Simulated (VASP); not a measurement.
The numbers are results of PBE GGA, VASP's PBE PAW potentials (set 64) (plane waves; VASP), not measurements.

The input files of a VASP run:

### POSCAR
```
Sn4Ge12
5.994650
 -0.0001446569   1.0000000155   0.9992059960
  0.9990613391   0.0000000000   0.9990613391
  0.9992059960   1.0000000155  -0.0001446569
Ge Sn
12 4
Direct
  0.9954544062   0.0120326601   0.9967605111
  0.1119631178   0.1291726821   0.1296915180
  0.0117061403   0.9963257379   0.4956423839
  0.1245537408   0.1254462592   0.6245537408
  0.9954544062   0.4957524225   0.9967605111
  0.9956423839   0.4963257379   0.5117061403
  0.1245537408   0.6254462592   0.6245537408
  0.6338883200   0.1161116800   0.1338883200
  0.4967605111   0.9957524225   0.4954544062
  0.6338883200   0.6161116800   0.1338883200
  0.4967605111   0.5120326601   0.4954544062
  0.6296915180   0.6291726821   0.6119631178
  0.1120538087   0.6290800256   0.1297861400
  0.4957229994   0.9960785326   0.0121199354
  0.6297861400   0.1290800256   0.6120538087
  0.5121199354   0.4960785326   0.9957229994
```

INCAR:
```
! general
SYSTEM  = Sn4Ge12
PREC    = Accurate
ENCUT   = 400
LREAL   = Auto
LASPH   = .TRUE.

! electronic loop
EDIFF   = 1E-6
NELM    = 100
ALGO    = Normal
LMAXMIX = 4

! smearing
ISMEAR  = 0
SIGMA   = 0.05

! functional
GGA     = PE

! output
LWAVE   = .TRUE.
LCHARG  = .FALSE.
```

**KPOINTS**
```
Automatic mesh
0
Gamma
4 4 4
0 0 0
```

POTCAR, in this order: Ge_d Sn_d (PBE.64 set). Program: vasp_std.

The resulting files:

### OSZICAR
```
       N       E                     dE             d eps       ncg     rms          rms(c)
DAV:   1     0.302620236497E+04    0.30262E+04   -0.84442E+04  5638   0.358E+03
DAV:   2     0.674790276132E+03   -0.23514E+04   -0.22624E+04  4824   0.996E+02
DAV:   3     0.140462657977E+02   -0.66074E+03   -0.62791E+03  4982   0.282E+02
DAV:   4    -0.653331015976E+02   -0.79379E+02   -0.76758E+02  5508   0.106E+02
DAV:   5    -0.691290075531E+02   -0.37959E+01   -0.37483E+01  5346   0.250E+01    0.889E+00
DAV:   6    -0.688076365249E+02    0.32137E+00   -0.12829E+00  7906   0.103E+01    0.494E+00
DAV:   7    -0.686330525632E+02    0.17458E+00   -0.59315E-01  5590   0.521E+00    0.620E-01
DAV:   8    -0.686498665813E+02   -0.16814E-01   -0.14703E-01  5482   0.500E+00    0.338E-01
DAV:   9    -0.686540952900E+02   -0.42287E-02   -0.25132E-02  5822   0.133E+00    0.203E-01
DAV:  10    -0.686556709553E+02   -0.15757E-02   -0.35426E-03  6114   0.114E+00    0.644E-02
DAV:  11    -0.686563114003E+02   -0.64045E-03   -0.31116E-03  5476   0.527E-01    0.286E-02
DAV:  12    -0.686564139360E+02   -0.10254E-03   -0.10774E-03  5920   0.246E-01    0.212E-02
DAV:  13    -0.686564199539E+02   -0.60180E-05   -0.16325E-04  5948   0.282E-01    0.605E-03
DAV:  14    -0.686564320052E+02   -0.12051E-04   -0.92138E-05  6738   0.656E-02    0.415E-03
DAV:  15    -0.686564339377E+02   -0.19325E-05   -0.80220E-06  5086   0.276E-02    0.207E-03
DAV:  16    -0.686564347320E+02   -0.79428E-06   -0.40439E-06  3700   0.219E-02
   1 F= -.68656435E+02 E0= -.68653245E+02  d E =-.637907E-02
```

**OUTCAR**
```
------------------------ aborting loop because EDIFF is reached ----------------------------------------
  FORCE on cell =-STRESS in cart. coord.  units (eV):
  Direction    XX          YY          ZZ          XY          YZ          ZX
  --------------------------------------------------------------------------------------
  Total       -0.0774649      0.0561677     -0.0774649      0.0000000      0.0000000      0.0180931
  in kB       -0.2885253      0.2092018     -0.2885253      0.0000000      0.0000000      0.0673895
  external PRESSURE =      -0.1226162 kB  Pullay stress =       0.0000000 kB
  volume of cell :      430.16
      direct lattice vectors                 reciprocal lattice vectors
    -0.000867168  5.994650093  5.989890224    -0.083461901  0.083407704  0.083461901
     5.989023056  0.000000000  5.989023056     0.083486070 -0.083407704  0.083486070
     5.989890224  5.994650093 -0.000867168     0.083461901  0.083407704 -0.083461901
  FREE ENERGIE OF THE ION-ELECTRON SYSTEM (eV)
  ---------------------------------------------------
  free  energy   TOTEN  =       -68.6564347320 eV

  energy  without entropy=      -68.6500556611  energy(sigma->0) =      -68.65324520
```
(Selected blocks of OUTCAR.)
